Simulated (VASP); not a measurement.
# NaVSe3 (P4mm) in VASP: single point with PBE

Aim: the single point of NaVSe3 with PBE.

Program: VASP 6.6.1. These are calculated values, not measurements. Logs are shortened: lines on timing, memory, paths and dates and some standing lists are left out, and cuts for length are marked.

### Step 1. The cell of the first run

The structure is tetragonal, space group P4mm (No. 99). Conventional cell: a = 4.893 Å, b = 4.893 Å, c = 4.893 Å, α = 90.00°, β = 90.00°, γ = 90.00°. Na (site symmetry 4mm) has 12 Se at 3.43 to 3.49 Å and 8 V at 4.16 to 4.32 Å within 4.5 Å. Within 3.1 Å of V (site symmetry 4mm) lie 6 Se at 2.31 to 2.58 Å. Within 3.2 Å of Se (site symmetry 2mm) lie 2 V at 2.45 Å. Se (site symmetry 4mm) has 2 V at 2.31 to 2.58 Å within 3.1 Å.

### Step 2. Single point, PBE (atoms displaced along a vibrational mode)

Contents of INCAR:

```
ALGO = Normal
EDIFF = 1E-6
ENCUT = 520
GGA = PE
ISIF = 2
ISMEAR = 1
LASPH = True
LCHARG = False
LREAL = False
LWAVE = False
NBANDS = 27
NELM = 100
PREC = Accurate
SIGMA = 0.2
```

Contents of KPOINTS:

```
k-points
0
Gamma
  8 8 8
```

Contents of POSCAR:

```
NaVSe3
1.0
    4.8932201373      0.0000000000      0.0000000000
    0.0000000000      4.8932201373      0.0000000000
    0.0000000000      0.0000000000      4.8932201373
Na V Se
1 1 3
Direct
    0.0000000000     -0.0003979067      0.0000000000
    0.5000000000      0.5286110161      0.5000000000
    0.5000000000      0.4901360755      0.0000000000
    0.5000000000      0.0013876951      0.5000000000
    0.0000000000      0.4901360755      0.5000000000
```

Potentials or basis: VASP PAW PBE potentials, release 64 (Na_pv, V_sv, Se).

The run is started by

```
$ cat potpaw_PBE.64/Na_pv/POTCAR potpaw_PBE.64/V_sv/POTCAR potpaw_PBE.64/Se/POTCAR > POTCAR
$ mpirun -np 1 vasp_std > vasp.out
```

OUTCAR:

```text
EDIFF = 1E-6
   ENCUT = 520
   GGA = PE
   ISIF = 2
   ISMEAR = 1
   LASPH = True
   LREAL = False
   NELM = 100
   PREC = Accurate

 ion  position               nearest neighbor table
   1  0.000  1.000  0.000-
   2  0.500  0.529  0.500-   4 2.31   3 2.45   5 2.45   3 2.45   5 2.45   4 2.58
   3  0.500  0.490  0.000-   2 2.45   2 2.45
   4  0.500  0.001  0.500-   2 2.31   2 2.58
   5  0.000  0.490  0.500-   2 2.45   2 2.45

  LATTYP: Found a simple cubic cell.
 ALAT       =     4.8932201373

  Lattice vectors:

 A1 = (   4.8932201373,   0.0000000000,   0.0000000000)
 A2 = (   0.0000000000,   4.8932201373,   0.0000000000)
 A3 = (   0.0000000000,   0.0000000000,   4.8932201373)

Analysis of symmetry for initial positions (statically):
=====================================================================
 Subroutine PRICEL returns:
 Original cell was already a primitive cell.

 Routine SETGRP: Setting up the symmetry group for a
 simple cubic supercell.

 Subroutine GETGRP returns: Found  8 space group operations
 (whereof  8 operations were pure point group operations)
 out of a pool of 48 trial point group operations.

The static configuration has the point symmetry C_4v.

Analysis of symmetry for dynamics (positions and initial velocities):
=====================================================================
 Subroutine PRICEL returns:
 Original cell was already a primitive cell.

 Routine SETGRP: Setting up the symmetry group for a
 simple cubic supercell.

 Subroutine GETGRP returns: Found  8 space group operations
 (whereof  8 operations were pure point group operations)
 out of a pool of 48 trial point group operations.

The dynamic configuration has the point symmetry C_4v.

 Subroutine INISYM returns: Found  8 space group operations
 (whereof  8 operations are pure point group operations),
 and found     1 'primitive' translations

----------------------------------------------------------------------------------------

                                     Primitive cell

  volume of cell :     117.1613

  direct lattice vectors                    reciprocal lattice vectors
     4.893220137  0.000000000  0.000000000     0.204364401  0.000000000  0.000000000
     0.000000000  4.893220137  0.000000000     0.000000000  0.204364401  0.000000000
     0.000000000  0.000000000  4.893220137     0.000000000  0.000000000  0.204364401

  length of vectors
     4.893220137  4.893220137  4.893220137     0.204364401  0.204364401  0.204364401
[... 88 lines left out ...]
   LREAL  =      F    real-space projection
   EDIFFG = 0.1E-04   stopping-criterion for IOM
   NSW    =      0    number of steps for IOM
   IBRION =     -1    ionic relax: 0-MD 1-quasi-New 2-CG
   NFREE  =      0    steps in history (QN), initial steepest desc. (CG)
   ISIF   =      2    stress and relaxation
   ISYM   =      2    0-nonsym 1-usesym 2-fastsym
   POTIM  = 0.5000    time-step for ionic-motion
   TEBEG  =    0.0;   TEEND  =   0.0 temperature during run
   PSTRESS=    0.0 pullay stress
   NELECT =      38.0000    total number of electrons
   NUPDOWN=      -1.0000    fix difference up-down
   EMIN   =  10.00;   EMAX   =-10.00  energy-range for DOS
   EFERMI =   0.00;   METHOD = LEGACY
   ISMEAR =     1;   SIGMA  =   0.20  broadening in eV -4-tet -1-fermi 0-gaus
   EFERMI_NEDOS =   21; number of points for ismear=-14 and -15
   IALGO  =     38    algorithm
   IMIX   =      4    mixing-type and parameters
     AMIX     =   0.40;   BMIX     =  1.00
     AMIX_MAG =   1.60;   BMIX_MAG =  1.00
  volume/ion in A,a.u.               =      23.43       158.13
  Fermi-wavevector in a.u.,A,eV,Ry     =   1.124798  2.125560 17.213696  1.265171
  Thomas-Fermi vector in A             =   2.261472
   LORBIT       =      0    0 simple, 1 ext, 2 COOP (PROOUT), +10 PAW based schemes
   GGA     = PE    functional components
   LHFCALC =     F    Hartree Fock is set to
   AEXX    =    0.0000 exact exchange contribution
   IVDW    =     0    specifies the selected vdW correction
   LEPSILON=     F    determine dielectric tensor
   LRPA    =     F    only Hartree local field effects (RPA)
 non-spin polarized calculation
 Methfessel and Paxton  Order N= 1 SIGMA  =   0.20
  energy-cutoff  :      520.00
  volume of cell :      117.16
 maximum number of plane-waves:      3184
   NGX = 19   NGY = 19   NGZ = 19

 number of electron      37.9999978 magnetization

 Free energy of the ion-electron system (eV)
  ---------------------------------------------------
  ext. energy  EPLUGINS =         0.00000000
  ---------------------------------------------------
  free energy    TOTEN  =       -23.21987684 eV

  energy without entropy =      -23.22221013  energy(sigma->0) =      -23.22065460

 E-fermi :   3.4661     XC(G=0):  -9.1458

 val. band max:        3.4401842586   @ k =   0.3750   0.3750   0.1250
 cond. band min:       3.4705987269   @ k =   0.3750   0.3750   0.2500
 fundamental gap:      0.0304144683
 Fermi energy:         3.4661028669

 k-point     1 :       0.0000    0.0000    0.0000
  band No.  band energies     occupation
      1     -61.6943      2.00000
      2     -35.5589      2.00000
      3     -35.5388      2.00000
      4     -35.5388      2.00000
      5     -20.9221      2.00000
      6     -20.9221      2.00000
[... 709 lines left out ...]
     26       9.3585      0.00000
     27       9.4629      0.00000

 [... further k-points ...]

------------------------ aborting loop because EDIFF is reached ----------------------------------------

  FORCE on cell =-STRESS in cart. coord.  units (eV):
  Direction    XX          YY          ZZ          XY          YZ          ZX
  --------------------------------------------------------------------------------------
  -------------------------------------------------------------------------------------
  Total        0.1120020      0.7545851      0.1120020     -0.0000000     -0.0000000      0.0000000
  in kB        1.5316243     10.3189275      1.5316243     -0.0000000     -0.0000000      0.0000000
  external PRESSURE =       4.4607254 kB  Pullay stress =       0.0000000 kB

 VOLUME and BASIS-vectors are now :
 -----------------------------------------------------------------------------
  energy-cutoff  :      520.00
  volume of cell :      117.16
      direct lattice vectors                 reciprocal lattice vectors
     4.893220137  0.000000000  0.000000000     0.204364401  0.000000000  0.000000000
     0.000000000  4.893220137  0.000000000     0.000000000  0.204364401  0.000000000
     0.000000000  0.000000000  4.893220137     0.000000000  0.000000000  0.204364401

 POSITION                                       TOTAL-FORCE (eV/Angst)
 -----------------------------------------------------------------------------------
      0.00000      4.89127      0.00000         0.000000     -0.008264     -0.000000
      2.44661      2.58661      2.44661         0.000000      0.243695     -0.000000
      2.44661      2.39834      0.00000        -0.000000     -0.205106     -0.000000
      2.44661      0.00679      2.44661        -0.000000      0.174781      0.000000
      0.00000      2.39834      2.44661        -0.000000     -0.205106      0.000000
 -----------------------------------------------------------------------------------
    total drift:                                0.000000      0.000606     -0.000001

  FREE ENERGIE OF THE ION-ELECTRON SYSTEM (eV)
  ---------------------------------------------------
  free  energy   TOTEN  =       -23.2198768393 eV

  energy  without entropy=      -23.2222101287  energy(sigma->0) =      -23.22065460
```

Run time: 2.1 min. Hardware: 1 thread of AMD EPYC 9R45 (Zen 5), shared host; peak memory 0.33 GiB.

Results:

```
Free energy            : -23.2199 eV
Pressure               : 0.4 GPa
Largest force          : 0.244 eV/Å
Band gap on the k mesh : zero (bands 19 and 20 overlap by 1.20 eV)
```

Forces in eV/Å, atoms in the order of the input:
```
Na   0.000 -0.008  0.000
V    0.000  0.244  0.000
Se   0.000 -0.205  0.000
Se   0.000  0.175  0.000
Se   0.000 -0.205  0.000
```

Levels at points of the mesh, in eV from the Fermi level:
```
           k point  band 17  band 18  band 19  band 20  band 21  band 22
(0.00, 0.00, 0.00)    -0.84    -0.84    -0.83    -0.62     0.03     0.03
(0.50, 0.00, 0.00)    -1.76    -1.27    -0.77    -0.08     0.49     0.83
(0.00, 0.50, 0.00)    -1.77    -0.80    -0.53    -0.53     0.35     0.88
(0.50, 0.50, 0.00)    -2.20    -2.17     0.38     0.57     0.84     0.85
(0.50, 0.00, 0.50)    -2.25    -2.25     0.46     0.58     0.69     0.84
(0.50, 0.50, 0.50)     0.43     0.43     0.50     0.64     0.65     0.65
```

Caveat: the cell differs from its parent crystal (atoms displaced along a vibrational mode); the run has no spin polarisation.

The gap in the log of VASP goes by the Fermi energy; the results here count the filled bands.